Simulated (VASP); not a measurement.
Computed with PBE GGA, VASP's PBE PAW potentials (set 64) (plane waves; VASP).

VASP ran on this input.

### POSCAR
```
CoGa
1
    2.8789744464     0.0000000000    -0.0000000000
   -0.0000000000     2.8789744464    -0.0000000000
    0.0000000000    -0.0000000000     2.8789744464
Ga Co
1 1
Direct
  0.5000000000   0.5000000000   0.5086836478
  0.0000000000   0.0000000000   0.0000000000
```

KPOINTS:
```
kpoints
0
G
  12 12 12
0 0 0
```

INCAR:
```
LREAL  =  .FALSE.
NELM  =  100
ISIF  =  2
EDIFF  =  1E-7
LWAVE  =  .FALSE.
SYSTEM  =  CoGa
SIGMA  =  0.1   ! width (eV)
ALGO  =  Normal   ! blocked Davidson
ENCUT  =  480   ! plane-wave cut-off (eV)
GGA  =  PE   ! PBE
PREC  =  Accurate
LCHARG  =  .FALSE.
ISMEAR  =  1   ! Methfessel-Paxton
LMAXMIX  =  4   ! l cut-off of mixed one-centre charges
LASPH  =  .TRUE.   ! aspherical one-centre terms
```

POTCAR, in this order: Ga_d Co (PBE.64 set). Program: vasp_std.

Problem. What will the output report for the number of irreducible k-points (NKPTS), number of bands (NBANDS), largest plane-wave count, number of space-group operations, FFT grid (NGX, NGY, NGZ)?

Solution. 
The number of irreducible k-points (NKPTS) comes out as 196 and the number of bands (NBANDS) is 15. The largest plane-wave count is 587. The number of space-group operations is 8 and the FFT grid (NGX, NGY, NGZ) is 24 × 24 × 24.

The compound is CoGa in the CsCl type structure. This cell was strained or had an atom moved on purpose. The run is not spin-polarised, so no magnetic state was tried.
